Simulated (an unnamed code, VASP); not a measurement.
## Pd (Pd(100)) in two plane-wave programs

Wanted: the spread between two codes on one cell, functional and k mesh.

Calculated with the unnamed code; plane waves, with VASP 6.6.1 beside it; single point at PBE.

## (1) Set-up

The cell holds 16 atoms: 16 Pd. Cell: a = 5.572 Å, b = 5.572 Å, c = 20.910 Å, α = 90.0°, β = 90.0°, γ = 90.0°. It derives from Pd. As first built, before any earlier steps moved the atoms: 4 layers of fcc Pd, cut at this functional's lattice. Vacuum lies along c.

Structure file:

```xyz
16
Lattice="5.5719 0.0000 0.0000 0.0000 5.5719 0.0000 0.0000 0.0000 20.9099" Properties=species:S:1:pos:R:3
Pd    1.3930    1.3930    7.5000
Pd    4.1789    1.3930    7.5000
Pd    1.3930    4.1789    7.5000
Pd    4.1789    4.1789    7.5000
Pd    0.0000    0.0000    9.4700
Pd    2.7859    0.0000    9.4700
Pd    0.0000    2.7859    9.4700
Pd    2.7859    2.7859    9.4700
Pd    1.3930    1.3930   11.4176
Pd    4.1789    1.3930   11.4176
Pd    1.3930    4.1789   11.4176
Pd    4.1789    4.1789   11.4176
Pd    0.0000    0.0000   13.3502
Pd    2.7859    0.0000   13.3502
Pd    0.0000    2.7859   13.3502
Pd    2.7859    2.7859   13.3502
```

## (2) VASP: single point, PBE

With cell and atoms fixed, the geometry can't cause a difference; cores, projectors, grids and the points listed under the comparison can.

Lines of VASP's logs that name or quote its potential files are left out.

INCAR reads:

```
SYSTEM = Pd
PREC = Normal
ENCUT = 440
EDIFF = 1E-06
NELM = 120
ISMEAR = 1
SIGMA = 0.15
LREAL = Auto
ALGO = Fast
GGA = PE
NBANDS = 99
LASPH = .TRUE.
LORBIT = 11
LWAVE = .FALSE.
LCHARG = .FALSE.
KPAR = 2
NCORE = 2
IDIPOL = 3
LDIPOL = .TRUE.
DIPOL = 0.5 0.5 0.499
LVHAR = .TRUE.
LVACPOTAV = .TRUE.
NEDOS = 1500
```

POSCAR reads:

```
Pd
1.0
    5.5718708911      0.0000000000      0.0000000000
    0.0000000000      5.5718708911      0.0000000000
    0.0000000000      0.0000000000     20.9098615365
Pd
16
Selective dynamics
Direct
    0.2500000000      0.2500000000      0.3586824300  F F F
    0.7500000000      0.2500000000      0.3586824300  F F F
    0.2500000000      0.7500000000      0.3586824300  F F F
    0.7500000000      0.7500000000      0.3586824300  F F F
    0.0000000000      0.0000000000      0.4528941400  F F F
    0.5000000000      0.0000000000      0.4528941400  F F F
    0.0000000000      0.5000000000      0.4528941400  F F F
    0.5000000000      0.5000000000      0.4528941400  F F F
    0.2500000000      0.2500000000      0.5460390419  T T T
    0.7500000000      0.2500000000      0.5460390419  T T T
    0.2500000000      0.7500000000      0.5460390419  T T T
    0.7500000000      0.7500000000      0.5460390419  T T T
    0.0000000000      0.0000000000      0.6384658599  T T T
    0.5000000000      0.0000000000      0.6384658599  T T T
    0.0000000000      0.5000000000      0.6384658599  T T T
    0.5000000000      0.5000000000      0.6384658599  T T T
```

KPOINTS reads:

```
Automatic mesh
0
Gamma
4 4 1
0 0 0
```

The projector-augmented-wave data sets are Pd (PBE family, release 64).

On the command line:

```sh
$ mpirun -np 4 vasp_std
```

Numbers of over 12 decimals in the logs are rounded to 6 here.

What it wrote:

```text
[banner, memory and clock lines left out]
running    4 mpi-ranks, on    1 nodes
 distrk:  each k-point on    2 cores,    2 groups
 distr:  one band on    2 cores,    1 groups

 POSCAR found type information on POSCAR Pd
 POSCAR found :  1 types and      16 ions
 LDA part: xc-table for (Slater+PW92), standard interpolation
 POSCAR, INCAR and KPOINTS ok, starting setup
 FFT: planning ... GRIDC
 FFT: planning ... GRID_SOFT
 FFT: planning ... GRID
 WAVECAR not read
 entering main loop
       N       E                     dE             d eps       ncg     rms          rms(c)
DAV:   1     0.954646294902E+03    0.95465E+03   -0.66581E+04  1196   0.122E+03
DAV:   2    -0.284413321217E+02   -0.98309E+03   -0.91156E+03  1341   0.282E+02
DAV:   3    -0.797201032123E+02   -0.51279E+02   -0.45795E+02  1357   0.586E+01
DAV:   4    -0.813297180290E+02   -0.16096E+01   -0.15660E+01  1376   0.104E+01
DAV:   5    -0.813760012997E+02   -0.46283E-01   -0.46212E-01  1407   0.185E+00    0.245E+01
RMM:   6    -0.778281519297E+02    0.35478E+01   -0.10470E+01  1206   0.114E+01    0.125E+01
RMM:   7    -0.996871854829E+02   -0.21859E+02   -0.85507E+00  1321   0.720E+00    0.333E+01
RMM:   8    -0.792202400758E+02    0.20467E+02   -0.50435E+00  1302   0.634E+00    0.118E+01
RMM:   9    -0.781058355721E+02    0.11144E+01   -0.26649E+00  1289   0.484E+00    0.906E+00
RMM:  10    -0.778848396581E+02    0.22100E+00   -0.52298E-01  1238   0.240E+00    0.588E+00
RMM:  11    -0.775371125851E+02    0.34773E+00   -0.17626E-01  1265   0.137E+00    0.253E+00
RMM:  12    -0.775185954791E+02    0.18517E-01   -0.54898E-02  1282   0.630E-01    0.234E+00
RMM:  13    -0.774748715559E+02    0.43724E-01   -0.48382E-02  1275   0.693E-01    0.595E-01
RMM:  14    -0.774809276159E+02   -0.60561E-02   -0.10375E-02  1281   0.255E-01    0.115E+00
[...]
RMM:  20    -0.774702391279E+02   -0.15798E-03   -0.53137E-05  1309   0.127E-02    0.780E-03
RMM:  21    -0.774703953302E+02   -0.15620E-03   -0.27156E-05  1166   0.874E-03    0.708E-03
RMM:  22    -0.774704709944E+02   -0.75664E-04   -0.10102E-05  1006   0.539E-03    0.477E-03
RMM:  23    -0.774705745752E+02   -0.10358E-03   -0.43154E-06   899   0.398E-03    0.306E-03
RMM:  24    -0.774706359800E+02   -0.61405E-04   -0.36092E-06   878   0.315E-03    0.464E-03
RMM:  25    -0.774706633303E+02   -0.27350E-04   -0.22711E-06   821   0.207E-03    0.204E-03
RMM:  26    -0.774706700891E+02   -0.67588E-05   -0.58444E-07   501   0.106E-03    0.638E-04
RMM:  27    -0.774706710070E+02   -0.91793E-06   -0.12613E-07   358   0.795E-04
|                                                                             |
|           W    W    AA    RRRRR   N    N  II  N    N   GGGG   !!!           |
|           W    W   A  A   R    R  NN   N  II  NN   N  G    G  !!!           |
|           W    W  A    A  R    R  N N  N  II  N N  N  G       !!!           |
|           W WW W  AAAAAA  RRRRR   N  N N  II  N  N N  G  GGG   !            |
|           WW  WW  A    A  R   R   N   NN  II  N   NN  G    G                |
|           W    W  A    A  R    R  N    N  II  N    N   GGGG   !!!           |
|                                                                             |
|     Did not find any points to average over, which means that no vacuum     |
|     field-free region was found. Please increase the size of  your cell     |
|     in the dimension of the dipole correction to obtain accurate            |
|     workfunction values.                                                    |
|                                                                             |

   1 F= -.77470671E+02 E0= -.77445064E+02  d E =-.768201E-01
```

From OUTCAR (step 2):

```text
ion  position               nearest neighbor table
   1  0.250  0.250  0.359-   5 2.79   6 2.79   7 2.79   8 2.79   2 2.79   3 2.79   3 2.79   2 2.79

  LATTYP: Found a simple tetragonal cell.
 ALAT       =     5.5718708911
 C/A-ratio  =     3.7527541368

 Subroutine GETGRP returns: Found  8 space group operations
 (whereof  8 operations were pure point group operations)

The static configuration has the point symmetry C_4v.

 Found      6 irreducible k-points:

   k-points           NKPTS =      6   k-points in BZ     NKDIM =      6   number of bands    NBANDS=     99

   dimension x,y,z NGX =    30 NGY =   30 NGZ =  108
   dimension x,y,z NGXF=    60 NGYF=   60 NGZF=  216

   ENCUT  =  440.0 eV  32.34 Ry    5.69 a.u.   9.53  9.53 35.76*2*pi/ulx,y,z

   NELECT =     160.0000    total number of electrons

 k-points in reciprocal lattice and weights: Automatic mesh
   0.00000000  0.00000000  0.00000000       0.062
   0.25000000  0.00000000  0.00000000       0.250
   0.50000000  0.00000000  0.00000000       0.125
   0.25000000  0.25000000  0.00000000       0.250
   0.50000000  0.25000000  0.00000000       0.250
   0.50000000  0.50000000  0.00000000       0.062

 dipolmoment           0.000000      0.000000     -0.000630 electrons x Angstroem

 average (electrostatic) potential at core
       1 -79.4393       2 -79.4393       3 -79.4393       4 -79.4393       5 -79.9564
       6 -79.9564       7 -79.9564       8 -79.9564       9 -79.9825      10 -79.9825
      11 -79.9825      12 -79.9825      13 -79.4800      14 -79.4800      15 -79.4800
      16 -79.4800

 E-fermi :   0.2709

 k-point     1 :       0.0000    0.0000    0.0000
  band No.  band energies     occupation
    ...
     73       0.1724      1.88767
     74       0.1724      1.88767
     75       0.1772      1.86169
     76       0.1772      1.86169
     77       0.2704      1.00616
     78       0.3801      0.06172
     79       0.3801      0.06172
     80       0.5107     -0.04629
     81       0.5329     -0.03313
     82       0.8383     -0.00000
    ...

 k-point     2 :       0.2500    0.0000    0.0000
  band No.  band energies     occupation
    ...
     77       0.1780      1.85742
     78       0.1964      1.73695
     79       0.2061      1.66100
     80       0.2528      1.20269
     81       0.2663      1.05177
     82       0.4240     -0.05423
     83       0.4455     -0.06967
     84       0.4930     -0.05701
     85       0.5087     -0.04753
     86       2.1771     -0.00000
    ...

 k-point     3 :       0.5000    0.0000    0.0000
  band No.  band energies     occupation
    ...
     78       0.2552      1.17605
     79       0.3039      0.63791
     80       0.3039      0.63791
     81       0.3043      0.63313
     82       0.3043      0.63313
     83       0.3246      0.43555
     84       0.3246      0.43555
     85       1.1072     -0.00000
     86       1.1072     -0.00000
     87       3.4790      0.00000
    ...

  Total       -7.8178562     -7.8178562     -0.9663359      0.0000000      0.0000000      0.0000000
  in kB      -19.2950103    -19.2950103     -2.3849839      0.0000000      0.0000000      0.0000000
  external PRESSURE =     -13.6583348 kB  Pullay stress =       0.0000000 kB

  energy-cutoff  :      440.00
  volume of cell :      649.16
      direct lattice vectors                 reciprocal lattice vectors
     5.571870891  0.000000000  0.000000000     0.179472931  0.000000000  0.000000000
     0.000000000  5.571870891  0.000000000     0.000000000  0.179472931  0.000000000
     0.000000000  0.000000000 20.909861536     0.000000000  0.000000000  0.047824324

 POSITION                                       TOTAL-FORCE (eV/Angst)
 -----------------------------------------------------------------------------------
      1.39297      1.39297      7.50000         0.000000     -0.000000      0.160374
      4.17890      1.39297      7.50000        -0.000000     -0.000000      0.160374
      1.39297      4.17890      7.50000         0.000000      0.000000      0.160374
      4.17890      4.17890      7.50000        -0.000000      0.000000      0.160374
      0.00000      0.00000      9.46995        -0.000000      0.000000     -0.173145
      2.78594      0.00000      9.46995        -0.000000      0.000000     -0.173145
      0.00000      2.78594      9.46995        -0.000000     -0.000000     -0.173145
      2.78594      2.78594      9.46995        -0.000000     -0.000000     -0.173145
      1.39297      1.39297     11.41760         0.000000     -0.000000      0.000955
      4.17890      1.39297     11.41760         0.000000      0.000000      0.000955
      1.39297      4.17890     11.41760         0.000000      0.000000      0.000955
      4.17890      4.17890     11.41760         0.000000     -0.000000      0.000955
      0.00000      0.00000     13.35023        -0.000000     -0.000000      0.011816
      2.78594      0.00000     13.35023        -0.000000      0.000000      0.011816
      0.00000      2.78594     13.35023        -0.000000     -0.000000      0.011816
      2.78594      2.78594     13.35023        -0.000000     -0.000000      0.011816
 -----------------------------------------------------------------------------------
    total drift:                                0.000000      0.000000     -0.030375

  FREE ENERGIE OF THE ION-ELECTRON SYSTEM (eV)
  ---------------------------------------------------
  free  energy   TOTEN  =       -77.4706710070 eV

  energy  without entropy=      -77.3938508829  energy(sigma->0) =      -77.44506430

 vacuum level on the upper side and lower side of the slab         5.408         5.412

 total charge
# of ion       s       p       d       tot
------------------------------------------
    1        0.429   0.284   8.508   9.220
    2        0.429   0.284   8.508   9.220
    3        0.429   0.284   8.508   9.220
    4        0.429   0.284   8.508   9.220
    5        0.466   0.446   8.446   9.359
    6        0.466   0.446   8.446   9.359
    7        0.466   0.446   8.446   9.359
    8        0.466   0.446   8.446   9.359
    9        0.471   0.456   8.449   9.375
   10        0.471   0.456   8.449   9.375
   11        0.471   0.456   8.449   9.375
   12        0.471   0.456   8.449   9.375
   13        0.435   0.293   8.509   9.238
   14        0.435   0.293   8.509   9.238
   15        0.435   0.293   8.509   9.238
   16        0.435   0.293   8.509   9.238
--------------------------------------------------
tot          7.206   5.916 135.646 148.768

[... 3 further parts left out ...]
```

(Part 1 of 2 ends here.)

[Lines on the potential files, build, host, timing and source positions are cut from VASP's logs without a mark.]

[Logs are printed without paths, hosts, clocks, repeated set-up lines and the standing remarks that a program may print on its own settings, such as how far it seeks lower states.]

[Hosts, paths, dates, database ids (printed as entryN), source tags and the programs' standing remarks are cut or masked in the printed files.]
